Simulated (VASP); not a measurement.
Calculation: LDA (Ceperley-Alder, Perdew-Zunger), VASP's LDA PAW potentials (set 64) (plane waves; VASP).

The input files of a VASP run:

### KPOINTS
```
kpoints
0
Gamma
 8 8 8
0 0 0
```

**INCAR**
```
SYSTEM=Ag2S
PREC=Accurate; ENCUT=400; LREAL=.False.
LASPH=.True.
EDIFF=1E-6; NELM=100; ALGO=Normal
LMAXMIX=4
ISMEAR=1; SIGMA=0.1
IBRION=2; NSW=60; ISIF=3
EDIFFG=-0.02
LWAVE=.False.; LCHARG=.False.
```

POSCAR:
```
Ag2S
1
   -0.0000000000     3.0076749597     3.0076749597
    3.0076749597    -0.0000000000     3.0076749597
    3.0076749597     3.0076749597    -0.0000000000
Ag S
2 1
Direct
  0.7500000000   0.7500000000   0.7500000000
  0.2500000000   0.2500000000   0.2500000000
  0.0000000000   0.0000000000   0.0000000000
```

POTCAR, in this order: Ag S (LDA.64 set). Program: vasp_std.

Output

OUTCAR:
```
 ion  position               nearest neighbor table
   1  0.750  0.750  0.750-   3 2.60   3 2.60   3 2.60   3 2.60   2 3.01   2 3.01   2 3.01   2 3.01
                             2 3.01   2 3.01
   2  0.250  0.250  0.250-   3 2.60   3 2.60   3 2.60   3 2.60   1 3.01   1 3.01   1 3.01   1 3.01
                             1 3.01   1 3.01
   3  0.000  0.000  0.000-   1 2.60   2 2.60   1 2.60   1 2.60   2 2.60   1 2.60   2 2.60   2 2.60
  LATTYP: Found a face centered cubic cell.
 ALAT       =     6.0153499194
 Subroutine PRICEL returns:
 Original cell was already a primitive cell.
 Subroutine GETGRP returns: Found 48 space group operations
The static configuration has the point symmetry O_h .
The dynamic configuration has the point symmetry O_h .
 Subroutine INISYM returns: Found 48 space group operations
 Subroutine IBZKPT returns following result:
 Found     29 irreducible k-points:

 Following reciprocal coordinates:
            Coordinates               Weight
  0.000000  0.000000  0.000000      1.000000
  0.125000  0.000000  0.000000      8.000000
  0.250000  0.000000  0.000000      8.000000
  0.375000  0.000000  0.000000      8.000000
  0.500000  0.000000  0.000000      4.000000
  0.125000  0.125000  0.000000      6.000000
...
```

### OSZICAR
```
       N       E                     dE             d eps       ncg     rms          rms(c)
DAV:   1     0.135647606429E+03    0.13565E+03   -0.12201E+04  1044   0.118E+03
DAV:   2    -0.826692333418E+01   -0.14391E+03   -0.13966E+03  1160   0.270E+02
DAV:   3    -0.127048280645E+02   -0.44379E+01   -0.44055E+01  1200   0.481E+01
DAV:   4    -0.127446022783E+02   -0.39774E-01   -0.39748E-01  1126   0.493E+00
DAV:   5    -0.127451260919E+02   -0.52381E-03   -0.52379E-03  1204   0.557E-01    0.124E+01
DAV:   6    -0.121331071421E+02    0.61202E+00   -0.23239E+00  1148   0.170E+01    0.901E+00
DAV:   7    -0.121227128533E+02    0.10394E-01   -0.19195E-01  1064   0.324E+00    0.439E+00
DAV:   8    -0.121111037429E+02    0.11609E-01   -0.12659E-02  1066   0.747E-01    0.382E-01
DAV:   9    -0.121105907327E+02    0.51301E-03   -0.11218E-03  1160   0.405E-01    0.163E-01
DAV:  10    -0.121106012632E+02   -0.10530E-04   -0.28388E-04  1084   0.109E-01    0.341E-02
DAV:  11    -0.121105921705E+02    0.90926E-05   -0.31656E-05  1146   0.509E-02    0.122E-02
DAV:  12    -0.121105923991E+02   -0.22855E-06   -0.31669E-06  1076   0.133E-02
   1 F= -.12110592E+02 E0= -.12110686E+02  d E =-.121106E+02
       N       E                     dE             d eps       ncg     rms          rms(c)
DAV:   1    -0.121190603163E+02   -0.84681E-02   -0.14407E-01  1050   0.398E+00    0.636E-01
DAV:   2    -0.121110242018E+02    0.80361E-02   -0.28499E-02  1048   0.189E+00    0.229E-01
DAV:   3    -0.121107374420E+02    0.28676E-03   -0.81771E-04  1060   0.193E-01    0.154E-01
DAV:   4    -0.121106869410E+02    0.50501E-04   -0.10673E-04  1076   0.624E-02    0.541E-02
DAV:   5    -0.121106811083E+02    0.58327E-05   -0.20244E-05  1162   0.561E-02    0.192E-02
DAV:   6    -0.121106805952E+02    0.51308E-06   -0.58648E-06  1066   0.245E-02
   2 F= -.12110681E+02 E0= -.12110769E+02  d E =-.881961E-04
       N       E                     dE             d eps       ncg     rms          rms(c)
DAV:   1    -0.121121227135E+02   -0.14416E-02   -0.23787E-02  1046   0.162E+00    0.259E-01
DAV:   2    -0.121108035664E+02    0.13191E-02   -0.46144E-03  1048   0.764E-01    0.944E-02
DAV:   3    -0.121107553708E+02    0.48196E-04   -0.14075E-04  1058   0.818E-02    0.638E-02
DAV:   4    -0.121107469446E+02    0.84262E-05   -0.17975E-05  1076   0.270E-02    0.211E-02
DAV:   5    -0.121107459958E+02    0.94884E-06   -0.37767E-06  1054   0.247E-02
   3 F= -.12110746E+02 E0= -.12110837E+02  d E =-.153597E-03
```

File OUTCAR:
```
------------------------ aborting loop because EDIFF is reached ----------------------------------------
  FORCE on cell =-STRESS in cart. coord.  units (eV):
  Direction    XX          YY          ZZ          XY          YZ          ZX
  --------------------------------------------------------------------------------------
  Total       -0.0167229     -0.0167229     -0.0167229      0.0000000      0.0000000     -0.0000000
  in kB       -0.4938557     -0.4938557     -0.4938557      0.0000000      0.0000000     -0.0000000
  external PRESSURE =      -0.4938557 kB  Pullay stress =       0.0000000 kB
  volume of cell :       54.25
      direct lattice vectors                 reciprocal lattice vectors
    -0.000000000  3.004675917  3.004675917    -0.166407298  0.166407298  0.166407298
     3.004675917 -0.000000000  3.004675917     0.166407298 -0.166407298  0.166407298
     3.004675917  3.004675917 -0.000000000     0.166407298  0.166407298 -0.166407298
  FREE ENERGIE OF THE ION-ELECTRON SYSTEM (eV)
  ---------------------------------------------------
  free  energy   TOTEN  =       -12.1107459958 eV

  energy  without entropy=      -12.1110182313  energy(sigma->0) =      -12.11083674

 reached required accuracy - stopping structural energy minimisation
```
(Selected blocks of OUTCAR.)

**CONTCAR**
```
Ag2S
   1.00000000000000
    -0.0000000000000000    3.0046759172140876    3.0046759172140876
     3.0046759172140876   -0.0000000000000000    3.0046759172140876
     3.0046759172140876    3.0046759172140876   -0.0000000000000000
  Ag              S
     2     1
Direct
     0.7500000000000000    0.7500000000000000    0.7500000000000000
     0.2500000000000000    0.2500000000000000    0.2500000000000000
     0.0000000000000000    0.0000000000000000    0.0000000000000000
```

The structure comes from a computed database's Ag2S entry (Fm-3m); how it stands against other phases isn't given here. This run relaxes it. Symmetry was kept, so distortions that lower it aren't found. The start is the result of an earlier pass.
